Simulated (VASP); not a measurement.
OSZICAR of a VASP run on PtTe2 (space group P-3m1):

File OSZICAR:
```
       N       E                     dE             d eps       ncg     rms          rms(c)
DAV:   1     0.735236718444E+02    0.73524E+02   -0.68754E+03  1016   0.783E+02
DAV:   2    -0.111435392640E+02   -0.84667E+02   -0.82991E+02  1289   0.174E+02
DAV:   3    -0.136177033607E+02   -0.24742E+01   -0.24643E+01  1093   0.330E+01
DAV:   4    -0.136494380254E+02   -0.31735E-01   -0.31732E-01  1397   0.396E+00
DAV:   5    -0.136499265259E+02   -0.48850E-03   -0.48850E-03  1157   0.373E-01    0.154E+01
DAV:   6    -0.133657497822E+02    0.28418E+00   -0.22958E+00  1016   0.144E+01    0.106E+01
DAV:   7    -0.132787793539E+02    0.86970E-01   -0.62362E-01  1016   0.792E+00    0.412E+00
DAV:   8    -0.132483392532E+02    0.30440E-01   -0.67862E-02  1051   0.261E+00    0.873E-01
DAV:   9    -0.132470811268E+02    0.12581E-02   -0.11317E-02  1114   0.950E-01    0.256E-01
DAV:  10    -0.132471892744E+02   -0.10815E-03   -0.10106E-03  1122   0.267E-01    0.110E-01
DAV:  11    -0.132471911354E+02   -0.18610E-05   -0.78841E-05  1205   0.858E-02    0.488E-02
DAV:  12    -0.132471873475E+02    0.37879E-05   -0.12332E-05  1114   0.311E-02    0.292E-02
DAV:  13    -0.132471872528E+02    0.94758E-07   -0.54258E-06  1086   0.184E-02
   1 F= -.13247187E+02 E0= -.13241572E+02  d E =-.112296E-01
```

Problem. Which electronic solver shows in the log?

Solution. It is blocked Davidson (ALGO = Normal, or the opening steps of other solvers). The INCAR had ALGO = Normal.

Problem. Can the final energy be trusted as converged?

Solution. The calculation finished and met its thresholds. It stopped with EDIFF = 1E-6, NELM = 100 (PBE GGA, plane waves, VASP's PBE PAW potentials (set 64)).

The structure is a typed PtTe2 crystal (P-3m1). Its lattice was scaled by 0.98 before the run, which makes the volume 5.9 % smaller, and this compressed cell was held fixed.
